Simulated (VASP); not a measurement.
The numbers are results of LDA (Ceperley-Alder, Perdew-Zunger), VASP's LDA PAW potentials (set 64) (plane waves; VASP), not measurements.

The input files of a VASP run:

File POSCAR:
```
TaC
1
    0.0000000000     2.2005955087     2.2005955087
    2.2005955087     0.0000000000     2.2005955087
    2.2005955087     2.2005955087     0.0000000000
Ta C
1 1
Direct
  0.0000000000   0.0000000000   0.0000000000
  0.5000000000   0.5000000000   0.5000000000
```

**INCAR**
```
! general
SYSTEM =TaC
PREC   =Accurate
ENCUT  =620   ! plane-wave cut-off (eV)
LREAL  =.False.   ! projection in real space or not
LASPH  =.True.

! electronic loop
EDIFF  =1E-6   ! SCF stop (eV)
NELM   =100   ! most electronic steps
ALGO   =Normal   ! blocked Davidson
LMAXMIX=6   ! l cut-off of mixed one-centre charges

! smearing
ISMEAR =1
SIGMA  =0.1

! ions
IBRION =2   ! conjugate gradients
NSW    =40   ! most ionic steps
ISIF   =3
EDIFFG =-0.02
PSTRESS=100   ! kbar

! output
LWAVE  =.False.
LCHARG =.False.
```

### KPOINTS
```
Automatic
0
Gamma
  14 14 14
0 0 0
```

POTCAR, in this order: Ta_pv C (LDA.64 set). Program: vasp_std.

The resulting files:

File OSZICAR:
```
       N       E                     dE             d eps       ncg     rms          rms(c)
DAV:   1     0.861248441194E+02    0.86125E+02   -0.91061E+03  2288   0.153E+03
DAV:   2    -0.240771912898E+02   -0.11020E+03   -0.10535E+03  2653   0.346E+02
DAV:   3    -0.277151350435E+02   -0.36379E+01   -0.35378E+01  2986   0.541E+01
DAV:   4    -0.277750644652E+02   -0.59929E-01   -0.59419E-01  2696   0.594E+00
DAV:   5    -0.277759985020E+02   -0.93404E-03   -0.93345E-03  2903   0.622E-01    0.267E+01
DAV:   6    -0.243924369967E+02    0.33836E+01   -0.16025E+01  2496   0.321E+01    0.104E+01
DAV:   7    -0.243164640797E+02    0.75973E-01   -0.34131E-01  2521   0.531E+00    0.619E+00
DAV:   8    -0.242840816167E+02    0.32382E-01   -0.66670E-02  2459   0.225E+00    0.346E-01
DAV:   9    -0.242827543202E+02    0.13273E-02   -0.86658E-03  2617   0.597E-01    0.145E-01
DAV:  10    -0.242825807539E+02    0.17357E-03   -0.10638E-03  2625   0.340E-01    0.270E-02
DAV:  11    -0.242825678358E+02    0.12918E-04   -0.63435E-05  2616   0.789E-02    0.130E-02
DAV:  12    -0.242825679611E+02   -0.12526E-06   -0.19500E-06  2183   0.164E-02
   1 F= -.22952297E+02 E0= -.22952303E+02  d E =-.229523E+02
       N       E                     dE             d eps       ncg     rms          rms(c)
DAV:   1    -0.243321409988E+02   -0.49573E-01   -0.50144E+00  2297   0.325E+01    0.470E+00
DAV:   2    -0.242191172502E+02    0.11302E+00   -0.16626E-01  2342   0.563E+00    0.173E+00
DAV:   3    -0.241891334810E+02    0.29984E-01   -0.59541E-02  2429   0.298E+00    0.229E-01
DAV:   4    -0.241880582493E+02    0.10752E-02   -0.32300E-03  2697   0.718E-01    0.223E-01
DAV:   5    -0.241881250497E+02   -0.66800E-04   -0.31745E-04  2732   0.179E-01    0.260E-02
DAV:   6    -0.241881259596E+02   -0.90994E-06   -0.11427E-05  2573   0.385E-02    0.135E-02
DAV:   7    -0.241881259985E+02   -0.38829E-07   -0.31719E-07  1324   0.670E-03
   2 F= -.22921662E+02 E0= -.22921722E+02  d E =0.306354E-01
       N       E                     dE             d eps       ncg     rms          rms(c)
DAV:   1    -0.243486032885E+02   -0.16048E+00   -0.28162E+00  2300   0.250E+01    0.344E+00
DAV:   2    -0.242863960280E+02    0.62207E-01   -0.94188E-02  2348   0.409E+00    0.126E+00
DAV:   3    -0.242706158371E+02    0.15780E-01   -0.31698E-02  2435   0.207E+00    0.172E-01
DAV:   4    -0.242699559421E+02    0.65990E-03   -0.20225E-03  2700   0.567E-01    0.149E-01
DAV:   5    -0.242699976099E+02   -0.41668E-04   -0.16941E-04  2722   0.128E-01    0.198E-02
DAV:   6    -0.242699979579E+02   -0.34800E-06   -0.71231E-06  2561   0.289E-02
   3 F= -.22956716E+02 E0= -.22956736E+02  d E =-.441879E-02
```

File OUTCAR:
```
------------------------ aborting loop because EDIFF is reached ----------------------------------------
  FORCE on cell =-STRESS in cart. coord.  units (eV):
  Direction    XX          YY          ZZ          XY          YZ          ZX
  --------------------------------------------------------------------------------------
  Total        1.3037193      1.3037193      1.3037193      0.0000000      0.0000000      0.0000000
  in kB       99.2718442     99.2718442     99.2718442      0.0000000      0.0000000      0.0000000
  external PRESSURE =      -0.7281558 kB  Pullay stress =     100.0000000 kB
  volume of cell :       21.04
      direct lattice vectors                 reciprocal lattice vectors
     0.000000000  2.191187461  2.191187461    -0.228186775  0.228186775  0.228186775
     2.191187461  0.000000000  2.191187461     0.228186775 -0.228186775  0.228186775
     2.191187461  2.191187461  0.000000000     0.228186775  0.228186775 -0.228186775
  FREE ENERGIE OF THE ION-ELECTRON SYSTEM (eV)
  ---------------------------------------------------
  free  energy   TOTEN  =       -24.2699979579 eV

  energy  without entropy=      -24.2700588029  energy(sigma->0) =      -24.27001824
  enthalpy is  TOTEN    =       -22.9567158867 eV   P V=        1.3132820712

 reached required accuracy - stopping structural energy minimisation
```
(Selected blocks of OUTCAR.)

### CONTCAR
```
TaC
   1.00000000000000
     0.0000000000000000    2.1911874610879729    2.1911874610879729
     2.1911874610879729    0.0000000000000000    2.1911874610879729
     2.1911874610879729    2.1911874610879729    0.0000000000000000
  Ta              C
     1     1
Direct
     0.0000000000000000    0.0000000000000000    0.0000000000000000
     0.5000000000000000    0.5000000000000000    0.5000000000000000
```

The compound is TaC in the rock salt structure. This run relaxes it under an external pressure of 10 GPa. Symmetry was kept, so distortions that lower it aren't found. The electron count is odd and the run is not spin-polarised, which forces a metal.
